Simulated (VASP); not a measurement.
The system is TlB.

```
Tl B
1.0
     0.00000    2.91228    2.91228
     2.91228    0.00000    2.91228
     2.91228    2.91228    0.00000
Tl B
1 1
Cartesian
  4.3684 4.3684 4.3684
  0.0000 0.0000 0.0000
```

The cell was built by a generator and needn't be a form met in nature.

```yaml
Program: VASP 6.6.1
Task: relaxation of cell and atoms
Functional: r2SCANh
Potentials_or_basis: VASP PAW PBE potentials, release 64 (Tl_d, B)
Cutoff: 600 eV
k_mesh: 4 × 4 × 4
Occupations: gaussian, width 0.05 eV
Spin: no spin polarisation
```

At the start: pressure -8.0 GPa; volume 24.70 Å³/atom.

Question: Where does the relaxation end?

Answer: Over 5 steps the energy falls by 136.2 meV/atom and the volume is 20.25 Å³/atom (-18.0 %); space group F-43m (No. 216, to 0.05 Å).

Step by step:
| step | energy change (eV) | largest force (eV/Å) | pressure (GPa) | volume (Å³) |
| --- | --- | --- | --- | --- |
| 1 | 0.0000 | 0.0000 | -8.04 | 49.40 |
| 2 | -0.2709 | 0.0000 | -0.88 | 41.06 |
| 3 | -0.2724 | 0.0000 | -0.04 | 40.52 |
| 4 | -0.2723 | 0.0000 | 0.19 | 40.35 |
| 5 | -0.2724 | 0.0000 | 0.03 | 40.50 |

Final structure:
```
Tl B
1.0
     0.00000    2.72562    2.72562
     2.72562    0.00000    2.72562
     2.72562    2.72562    0.00000
Tl B
1 1
Direct
  0.75000 0.75000 0.75000
  0.00000 0.00000 0.00000
```

Caveat: the k mesh is coarse (spacing up to 0.47 Å⁻¹), so the values aren't converged, least of all with exact exchange; the volume moved by over 15 % at a fixed basis, so the end points are rough; the PAW data sets were made with another functional, which shifts forces and pressure a little.

Run time: the r2SCANh cell relaxation behind this (2 atoms in its input) took 11 min on one MPI rank of Intel Xeon Platinum 8375C (Ice Lake). Launch command: `mpirun -np 1 vasp_std > vasp.out`. The host was shared with other jobs.
